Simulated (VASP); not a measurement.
These are PBEsol GGA, VASP's PBE PAW potentials (set 64) (plane waves; VASP) values and carry that method's errors.

The input files of a VASP run:

File POSCAR:
```
SnSe
1.0
  0.0000000000   2.9739270895   2.9739270895
  2.9739270895   0.0000000000   2.9739270895
  2.9739270895   2.9739270895   0.0000000000
Sn Se
1 1
Cartesian
  0.0000000000   0.0000000000   0.0000000000
  2.9739270895   2.9739270895   2.9739270895
```

**KPOINTS**
```
Automatic mesh
0
Gamma
17 17 17
0 0 0
```

### INCAR
```
SYSTEM = SnSe
PREC = Accurate
ENCUT = 400
EDIFF = 1E-7
NELM = 100
ALGO = Normal
LREAL = .FALSE.
LASPH = .TRUE.
ISMEAR = 0
SIGMA = 0.01
GGA = PS
LMAXMIX = 4
LWAVE = .FALSE.
LCHARG = .FALSE.
LOPTICS = .TRUE.
NBANDS = 42
NEDOS = 1001
CSHIFT = 0.1
```

POTCAR, in this order: Sn_d Se (PBE.64 set). Program: vasp_std.

The run wrote:

OUTCAR:
```
 ion  position               nearest neighbor table
   1  0.000  0.000  0.000-   2 2.97   2 2.97   2 2.97   2 2.97   2 2.97   2 2.97
   2  0.500  0.500  0.500-   1 2.97   1 2.97   1 2.97   1 2.97   1 2.97   1 2.97
  LATTYP: Found a face centered cubic cell.
 ALAT       =     5.9478541790
 Subroutine PRICEL returns:
 Original cell was already a primitive cell.
 Subroutine GETGRP returns: Found 48 space group operations
The static configuration has the point symmetry O_h .
The dynamic configuration has the point symmetry O_h .
 Subroutine INISYM returns: Found 48 space group operations
 Subroutine IBZKPT returns following result:
 Found    165 irreducible k-points:

 Following reciprocal coordinates:
            Coordinates               Weight
  0.000000  0.000000  0.000000      1.000000
  0.058824  0.000000  0.000000      8.000000
  0.117647  0.000000  0.000000      8.000000
  0.176471  0.000000  0.000000      8.000000
  0.235294  0.000000  0.000000      8.000000
  0.294118  0.000000  0.000000      8.000000
  0.352941  0.000000  0.000000      8.000000
  0.411765  0.000000  0.000000      8.000000
  0.470588  0.000000  0.000000      8.000000
...
```

### OSZICAR
```
       N       E                     dE             d eps       ncg     rms          rms(c)
DAV:   1     0.159869869120E+03    0.15987E+03   -0.57561E+03 17342   0.499E+02
DAV:   2     0.115489594565E+02   -0.14832E+03   -0.13468E+03 14858   0.216E+02
DAV:   3    -0.858163530470E+01   -0.20131E+02   -0.19839E+02 16710   0.496E+01
DAV:   4    -0.912462570321E+01   -0.54299E+00   -0.54253E+00 16468   0.837E+00
DAV:   5    -0.913061045829E+01   -0.59848E-02   -0.59840E-02 17598   0.900E-01    0.319E+00
DAV:   6    -0.897994766591E+01    0.15066E+00   -0.21181E-01 21948   0.160E+00    0.193E+00
DAV:   7    -0.897360860944E+01    0.63391E-02   -0.24816E-02 19604   0.426E-01    0.874E-01
DAV:   8    -0.897362196268E+01   -0.13353E-04   -0.26989E-03 16296   0.211E-01    0.617E-02
DAV:   9    -0.897365690930E+01   -0.34947E-04   -0.89911E-05 18626   0.348E-02    0.458E-02
DAV:  10    -0.897367260750E+01   -0.15698E-04   -0.16356E-05 16114   0.106E-02    0.495E-03
DAV:  11    -0.897367335084E+01   -0.74334E-06   -0.14917E-06 18276   0.662E-03    0.181E-03
DAV:  12    -0.897367326441E+01    0.86431E-07   -0.15564E-07 15724   0.115E-03
   1 F= -.89736733E+01 E0= -.89736733E+01  d E =-.601715E-13
 imaginary and real dielectric function
```

File OUTCAR:
```
------------------------ aborting loop because EDIFF is reached ----------------------------------------
  FORCE on cell =-STRESS in cart. coord.  units (eV):
  Direction    XX          YY          ZZ          XY          YZ          ZX
  --------------------------------------------------------------------------------------
  Total        0.0170790      0.0170790      0.0170790      0.0000000     -0.0000000      0.0000000
  in kB        0.5201766      0.5201766      0.5201766      0.0000000     -0.0000000      0.0000000
  external PRESSURE =       0.5201766 kB  Pullay stress =       0.0000000 kB
  volume of cell :       52.60
      direct lattice vectors                 reciprocal lattice vectors
     0.000000000  2.973927090  2.973927090    -0.168127861  0.168127861  0.168127861
     2.973927090  0.000000000  2.973927090     0.168127861 -0.168127861  0.168127861
     2.973927090  2.973927090  0.000000000     0.168127861  0.168127861 -0.168127861
 POSITION                                       TOTAL-FORCE (eV/Angst)
 -----------------------------------------------------------------------------------
      0.00000      0.00000      0.00000        -0.000000      0.000000      0.000000
      2.97393      2.97393      2.97393         0.000000      0.000000     -0.000000
 -----------------------------------------------------------------------------------
    total drift:                               -0.000000      0.000000      0.000000
  FREE ENERGIE OF THE ION-ELECTRON SYSTEM (eV)
  ---------------------------------------------------
  free  energy   TOTEN  =        -8.9736732644 eV

  energy  without entropy=       -8.9736732644  energy(sigma->0) =       -8.97367326

 plasma frequency squared (from intraband transitions) (eV^2)
  --------------------------------------------------------------------------------------
       0.000      -0.000       0.000
       0.000       0.000       0.000
      -0.000      -0.000       0.000

 plasma frequency squared (from interband transitions, int dw w eps(2)(w)) (eV^2)
  --------------------------------------------------------------------------------------
     369.752       0.000      -0.000       0.000       0.000      -0.000
      -0.000      -0.000     369.752       0.000      -0.000      -0.000
       0.000       0.000      -0.000       0.000     369.752       0.000
```
(Selected blocks of OUTCAR.)

The dielectric response may not be converged in the k-mesh; for small gaps it tends to come out too large.

The structure comes from a computed database's SnSe entry (Fm-3m); how it stands against other phases isn't given here. It was relaxed first.
